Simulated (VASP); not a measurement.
Method: PBEsol GGA, VASP's PBE PAW potentials (set 64) (plane waves; VASP).

VASP ran on this input.

### POSCAR
```
Ti2Pd
1
   -1.5416007378     1.5416007378     4.8813967204
    1.5416007378    -1.5416007378     4.8813967204
    1.5416007378     1.5416007378    -4.8813967204
Ti Pd
2 1
Direct
  0.6642779121   0.6642779121   0.0000000000
  0.3357220879   0.3357220879   0.0000000000
  0.0000000000   0.0000000000   0.0000000000
```

### KPOINTS
```
K-points
0
gamma
  16 16 16
0 0 0
```

INCAR:
```
# general
SYSTEM  = Ti2Pd
PREC    = Accurate
ENCUT   = 400   # plane-wave cut-off (eV)
LREAL   = .False.
LASPH   = .True.

# electronic loop
EDIFF   = 1E-7
NELM    = 100
ALGO    = Normal   # blocked Davidson
LMAXMIX = 4

# smearing
ISMEAR  = -5   # tetrahedra, Bloechl

# functional
GGA     = PS

# ions
ISIF    = 2   # forces and stress, cell fixed

# output
LWAVE   = .False.
LCHARG  = .True.
LORBIT  = 11
NEDOS   = 601   # DOS grid

# other
LEFG    = .True.
```

POTCAR, in this order: Ti_sv Pd (PBE.64 set). Program: vasp_std.

Output of the run:

OUTCAR:
```
 ion  position               nearest neighbor table
   1  0.664  0.664  0.000-   3 2.71   3 2.71   3 2.71   3 2.71   2 2.75   2 2.75   2 2.75   2 2.75
  LATTYP: Found a body centered tetragonal cell.
 ALAT       =     3.0832014756
 C/A-ratio  =     3.1664467983
 Subroutine PRICEL returns:
 Original cell was already a primitive cell.
 Subroutine GETGRP returns: Found 16 space group operations
The static configuration has the point symmetry D_4h.
The dynamic configuration has the point symmetry D_4h.
 Subroutine INISYM returns: Found 16 space group operations
 Subroutine IBZKPT returns following result:
 Found    349 irreducible k-points:

 Following reciprocal coordinates:
            Coordinates               Weight
  0.000000  0.000000  0.000000      1.000000
  0.062500  0.000000  0.000000      8.000000
  0.125000  0.000000  0.000000      8.000000
  0.187500 -0.000000  0.000000      8.000000
  0.250000  0.000000  0.000000      8.000000
  0.312500  0.000000  0.000000      8.000000
  0.375000 -0.000000  0.000000      8.000000
  0.437500  0.000000 -0.000000      8.000000
  0.500000  0.000000  0.000000      4.000000
...
```

**OSZICAR**
```
       N       E                     dE             d eps       ncg     rms          rms(c)
DAV:   1     0.339809333024E+03    0.33981E+03   -0.14999E+04 14866   0.164E+03
DAV:   2     0.130002660470E+02   -0.32681E+03   -0.31927E+03 15118   0.482E+02
DAV:   3    -0.248139601347E+02   -0.37814E+02   -0.37052E+02 27677   0.139E+02
DAV:   4    -0.269718020088E+02   -0.21578E+01   -0.21512E+01 18119   0.316E+01
DAV:   5    -0.270897080466E+02   -0.11791E+00   -0.11789E+00 22494   0.620E+00    0.154E+01
DAV:   6    -0.241042668075E+02    0.29854E+01   -0.10119E+01 17646   0.337E+01    0.396E+00
DAV:   7    -0.240147182176E+02    0.89549E-01   -0.11957E+00 22151   0.823E+00    0.220E+00
DAV:   8    -0.240202151432E+02   -0.54969E-02   -0.14158E-01 18021   0.425E+00    0.907E-01
DAV:   9    -0.240202548418E+02   -0.39699E-04   -0.66724E-02 18569   0.267E+00    0.400E-01
DAV:  10    -0.240167858161E+02    0.34690E-02   -0.18057E-02 18339   0.158E+00    0.107E-01
DAV:  11    -0.240169699832E+02   -0.18417E-03   -0.10274E-03 21986   0.256E-01    0.536E-02
DAV:  12    -0.240169716101E+02   -0.16269E-05   -0.20958E-04 18732   0.132E-01    0.118E-02
DAV:  13    -0.240169659142E+02    0.56959E-05   -0.12313E-05 19724   0.449E-02    0.481E-03
DAV:  14    -0.240169652282E+02    0.68603E-06   -0.86355E-07 20434   0.102E-02    0.202E-03
DAV:  15    -0.240169654649E+02   -0.23670E-06   -0.15711E-07 13478   0.409E-03    0.803E-04
DAV:  16    -0.240169654654E+02   -0.51568E-09   -0.25806E-08 10379   0.179E-03
   1 F= -.24016965E+02 E0= -.24016965E+02  d E =0.000000E+00
```

File OUTCAR:
```
------------------------ aborting loop because EDIFF is reached ----------------------------------------
  FORCE on cell =-STRESS in cart. coord.  units (eV):
  Direction    XX          YY          ZZ          XY          YZ          ZX
  --------------------------------------------------------------------------------------
  Total        0.0049474      0.0049474      0.0071228      0.0000000     -0.0000000     -0.0000000
  in kB        0.1708192      0.1708192      0.2459303      0.0000000     -0.0000000     -0.0000000
  external PRESSURE =       0.1958563 kB  Pullay stress =       0.0000000 kB
  volume of cell :       46.40
      direct lattice vectors                 reciprocal lattice vectors
    -1.541600738  1.541600738  4.881396720     0.000000000  0.324338195  0.102429700
     1.541600738 -1.541600738  4.881396720     0.324338195  0.000000000  0.102429700
     1.541600738  1.541600738 -4.881396720     0.324338195  0.324338195  0.000000000
  FREE ENERGIE OF THE ION-ELECTRON SYSTEM (eV)
  ---------------------------------------------------
  free  energy   TOTEN  =       -24.0169654654 eV

  energy  without entropy=      -24.0169654654  energy(sigma->0) =      -24.01696547

 total charge

# of ion       s       p       d       tot
------------------------------------------
    1        2.243   6.149   1.886  10.277
    2        2.243   6.149   1.886  10.277
    3        0.625   0.551   8.456   9.633
--------------------------------------------------
tot          5.110  12.849  12.229  30.188
```
(Selected blocks of OUTCAR.)

For a metal the tetrahedron method with Blöchl corrections gives inexact stress and forces.

The structure comes from a computed database's Ti2Pd entry (I4/mmm); how it stands against other phases isn't given here. It was relaxed first.
